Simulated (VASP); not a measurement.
# Ag2WS4 (R-3m) in VASP: single point with PBE

Aim: the single point of Ag2WS4 with PBE.

All numbers are computed with VASP 6.6.1; they aren't measurements. Logs are shortened: lines on timing, memory, paths and dates and some standing lists are left out, and cuts for length are marked.

## (1) The cell of the first run

The structure is trigonal, space group R-3m (No. 166). The conventional cell has a = 4.908 Å, b = 4.908 Å, c = 20.761 Å, α = 90.00°, β = 90.00°, γ = 120.00°. Ag (site symmetry 3m) has 9 S at 2.88 to 3.84 Å and 1 W at 2.95 Å and 3 Ag at 3.01 Å within 3.9 Å. W (site symmetry -3m) has 6 S at 2.45 Å and 2 Ag at 2.95 Å within 3.2 Å. Within 3.2 Å of S (site symmetry 2/m) lie 2 W at 2.45 Å and 4 S at 2.45 Å. Within 3.8 Å of S (site symmetry -3m) lie 6 Ag at 2.88 Å and 6 S at 3.74 Å.

The cell was generated, and may not be a known phase.

## (2) Single point, PBE

INCAR

```
PREC = Accurate ; ENCUT = 500
EDIFF = 1E-6 ; ISMEAR = 0
SIGMA = 0.15 ; LREAL = F
LASPH = T ; NELM = 120
ALGO = Normal ; ISIF = 2
LWAVE = F ; LCHARG = T
GGA = PE ; LELF = T
LVHAR = T ; NBANDS = 39
GGA_COMPAT = F
```

KPOINTS

```
Automatic mesh
0
Gamma
  3 3 3
```

POSCAR

```
Ag2WS4
1.0
    2.4541575786      1.4169085406      6.9202942355
   -2.4541575786      1.4169085406      6.9202942355
    0.0000000000     -2.8338170754      6.9202942366
Ag W S
2 1 4
Direct
    0.8576905454      0.8576905454      0.8576905454
    0.1423094546      0.1423094546      0.1423094546
    0.0000000000      0.0000000000      0.0000000000
    0.5000000000      0.5000000000      0.0000000000
    0.0000000000      0.5000000000      0.5000000000
    0.5000000000      0.0000000000      0.5000000000
    0.5000000000      0.5000000000      0.5000000000
```

Potentials or basis: VASP PAW PBE potentials, release 64 (Ag, W_sv, S).

Run with:

```
$ cat potpaw_PBE.64/Ag/POTCAR potpaw_PBE.64/W_sv/POTCAR potpaw_PBE.64/S/POTCAR > POTCAR
$ mpirun -np 1 vasp_std > vasp.out
```

OUTCAR:

```text
PREC = Accurate
   ENCUT = 500
   EDIFF = 1E-6
   ISMEAR = 0
   LREAL = F
   LASPH = T
   NELM = 120
   ISIF = 2
   GGA = PE

 ion  position               nearest neighbor table
   1  0.858  0.858  0.858-   7 2.88   7 2.88   7 2.88   3 2.95   2 3.01   2 3.01   2 3.01
   2  0.142  0.142  0.142-   7 2.88   7 2.88   7 2.88   3 2.95   1 3.01   1 3.01   1 3.01
   3  0.000  0.000  0.000-   4 2.45   4 2.45   5 2.45   5 2.45   6 2.45   6 2.45   1 2.95   2 2.95

   4  0.500  0.500  0.000-   3 2.45   3 2.45   5 2.45   6 2.45   6 2.45   5 2.45
   5  0.000  0.500  0.500-   6 2.45   6 2.45   3 2.45   3 2.45   4 2.45   4 2.45
   6  0.500  0.000  0.500-   5 2.45   5 2.45   4 2.45   3 2.45   3 2.45   4 2.45
   7  0.500  0.500  0.500-   2 2.88   2 2.88   1 2.88   1 2.88   2 2.88   1 2.88

  LATTYP: Found a trigonal (rhomboedric) cell.
 ALAT       =     7.4780339354
 COS(alpha) =     0.7845928960

  Lattice vectors:

 A1 = (   2.4541575786,   1.4169085406,   6.9202942355)
 A2 = (  -2.4541575786,   1.4169085406,   6.9202942355)
 A3 = (   0.0000000000,  -2.8338170754,   6.9202942366)

Analysis of symmetry for initial positions (statically):
=====================================================================
 Subroutine PRICEL returns:
 Original cell was already a primitive cell.

 Routine SETGRP: Setting up the symmetry group for a
 trigonal (rhombohedral) supercell.

 Subroutine GETGRP returns: Found 12 space group operations
 (whereof 12 operations were pure point group operations)
 out of a pool of 12 trial point group operations.

The static configuration has the point symmetry D_3d.

Analysis of symmetry for dynamics (positions and initial velocities):
=====================================================================
 Subroutine PRICEL returns:
 Original cell was already a primitive cell.

 Routine SETGRP: Setting up the symmetry group for a
 trigonal (rhombohedral) supercell.

 Subroutine GETGRP returns: Found 12 space group operations
 (whereof 12 operations were pure point group operations)
 out of a pool of 12 trial point group operations.

The dynamic configuration has the point symmetry D_3d.

 Subroutine INISYM returns: Found 12 space group operations
 (whereof 12 operations are pure point group operations),
 and found     1 'primitive' translations

----------------------------------------------------------------------------------------

[... 86 lines left out ...]
   NSW    =      0    number of steps for IOM
   IBRION =     -1    ionic relax: 0-MD 1-quasi-New 2-CG
   NFREE  =      0    steps in history (QN), initial steepest desc. (CG)
   ISIF   =      2    stress and relaxation
   ISYM   =      2    0-nonsym 1-usesym 2-fastsym
   POTIM  = 0.5000    time-step for ionic-motion
   TEBEG  =    0.0;   TEEND  =   0.0 temperature during run
   PSTRESS=    0.0 pullay stress
   NELECT =      60.0000    total number of electrons
   NUPDOWN=      -1.0000    fix difference up-down
   EMIN   =  10.00;   EMAX   =-10.00  energy-range for DOS
   EFERMI =   0.00;   METHOD = LEGACY
   ISMEAR =     0;   SIGMA  =   0.15  broadening in eV -4-tet -1-fermi 0-gaus
   EFERMI_NEDOS =   21; number of points for ismear=-14 and -15
   IALGO  =     38    algorithm
   IMIX   =      4    mixing-type and parameters
     AMIX     =   0.40;   BMIX     =  1.00
     AMIX_MAG =   1.60;   BMIX_MAG =  1.00
  volume/ion in A,a.u.               =      20.63       139.19
  Fermi-wavevector in a.u.,A,eV,Ry     =   1.221664  2.308611 20.306202  1.492464
  Thomas-Fermi vector in A             =   2.356839
   LORBIT       =      0    0 simple, 1 ext, 2 COOP (PROOUT), +10 PAW based schemes
   GGA     = PE    functional components
   LHFCALC =     F    Hartree Fock is set to
   AEXX    =    0.0000 exact exchange contribution
   IVDW    =     0    specifies the selected vdW correction
   LEPSILON=     F    determine dielectric tensor
   LRPA    =     F    only Hartree local field effects (RPA)
 non-spin polarized calculation
 Gauss-broadening in eV      SIGMA  =   0.15
  energy-cutoff  :      500.00
  volume of cell :      144.38
 maximum number of plane-waves:      3681
 NGX is ok and might be reduce to    54
   NGX = 27   NGY = 27   NGZ = 27

 number of electron      60.0000007 magnetization

 Free energy of the ion-electron system (eV)
  ---------------------------------------------------
  ext. energy  EPLUGINS =         0.00000000
  ---------------------------------------------------
  free energy    TOTEN  =       -29.36785009 eV

  energy without entropy =      -29.29235752  energy(sigma->0) =      -29.33010381

 E-fermi :   5.4446     XC(G=0): -10.2175

 val. band max:        5.4109532908   @ k =   0.0000   0.0000   0.0000
 cond. band min:       5.5274326008   @ k =   0.0000   0.0000   0.0000
 fundamental gap:      0.1164793101
 Fermi energy:         5.4446325165

 k-point     1 :       0.0000    0.0000    0.0000
  band No.  band energies     occupation
      1     -69.6795      2.00000
      2     -34.0687      2.00000
      3     -34.0687      2.00000
      4     -33.5283      2.00000
      5     -11.7705      2.00000
      6      -6.9476      2.00000
[... 241 lines left out ...]
     38       9.7651      0.00000
     39      10.6167      0.00000

------------------------ aborting loop because EDIFF is reached ----------------------------------------

  FORCE on cell =-STRESS in cart. coord.  units (eV):
  Direction    XX          YY          ZZ          XY          YZ          ZX
  --------------------------------------------------------------------------------------
  -------------------------------------------------------------------------------------
  Total        0.0639697      0.0639697      0.2636951      0.0000000      0.0000000      0.0000000
  in kB        0.7098469      0.7098469      2.9261232      0.0000000      0.0000000      0.0000000
  external PRESSURE =       1.4486057 kB  Pullay stress =       0.0000000 kB

 VOLUME and BASIS-vectors are now :
 -----------------------------------------------------------------------------
  energy-cutoff  :      500.00
  volume of cell :      144.38
      direct lattice vectors                 reciprocal lattice vectors
     2.454157579  1.416908541  6.920294236     0.203735899  0.117626976  0.048167509
    -2.454157579  1.416908541  6.920294236    -0.203735899  0.117626976  0.048167509
     0.000000000 -2.833817075  6.920294237     0.000000000 -0.235253952  0.048167509

 POSITION                                       TOTAL-FORCE (eV/Angst)
 -----------------------------------------------------------------------------------
      0.00000      0.00000     17.80641         0.000000     -0.000000     -0.022452
      0.00000      0.00000      2.95447         0.000000      0.000000      0.022452
      0.00000      0.00000      0.00000         0.000000     -0.000000     -0.000000
      0.00000      1.41691      6.92029        -0.000000     -0.000000      0.000000
     -1.22708     -0.70845      6.92029         0.000000     -0.000000     -0.000000
      1.22708     -0.70845      6.92029        -0.000000     -0.000000     -0.000000
      0.00000      0.00000     10.38044         0.000000     -0.000000     -0.000000
 -----------------------------------------------------------------------------------
    total drift:                               -0.000000     -0.000000      0.000000

  FREE ENERGIE OF THE ION-ELECTRON SYSTEM (eV)
  ---------------------------------------------------
  free  energy   TOTEN  =       -29.3678500944 eV

  energy  without entropy=      -29.2923575175  energy(sigma->0) =      -29.33010381
```

stdout:

```text
POSCAR found type information on POSCAR AgW S
 POSCAR found :  3 types and       7 ions
 scaLAPACK will be used
 LDA part: xc-table for (Slater+PW92), standard interpolation
 POSCAR, INCAR and KPOINTS ok, starting setup
 FFT: planning ... GRIDC
 FFT: planning ... GRID_SOFT
 FFT: planning ... GRID
 WAVECAR not read
 entering main loop
```

It took 98 s on 1 thread of Intel Xeon 8481C, shared host; peak memory 0.43 GiB.

What came out:

- Free energy: -29.3679 eV
- Pressure: 0.1 GPa
- Largest force: 0.022 eV/Å
- Band gap on the k mesh: zero (bands 30 and 31 overlap by 0.02 eV)

Forces on the atoms (eV/Å):
```
Ag   0.000  0.000 -0.022
Ag   0.000  0.000  0.022
W    0.000  0.000  0.000
S    0.000  0.000  0.000
S    0.000  0.000  0.000
S    0.000  0.000  0.000
S    0.000  0.000  0.000
```

Stress tensor (GPa, compression positive):
```
0.07 0.00 0.00
0.00 0.07 0.00
0.00 0.00 0.29
```

Levels at points of the mesh, in eV from the Fermi level:
| k point | band 26 | band 27 | band 28 | band 29 | band 30 | band 31 | band 32 | band 33 | band 34 | band 35 |
| --- | --- | --- | --- | --- | --- | --- | --- | --- | --- | --- |
| (0.00, 0.00, 0.00) | -1.26 | -1.26 | -0.75 | -0.08 | -0.03 | -0.03 | 0.08 | 0.08 | 1.03 | 1.40 |

Caveat: the k points lie up to 0.50 Å⁻¹ apart; spin-orbit coupling is left out, which moves the levels of the heavy elements.

The gap in the log of VASP goes by the Fermi energy; the results here count the filled bands.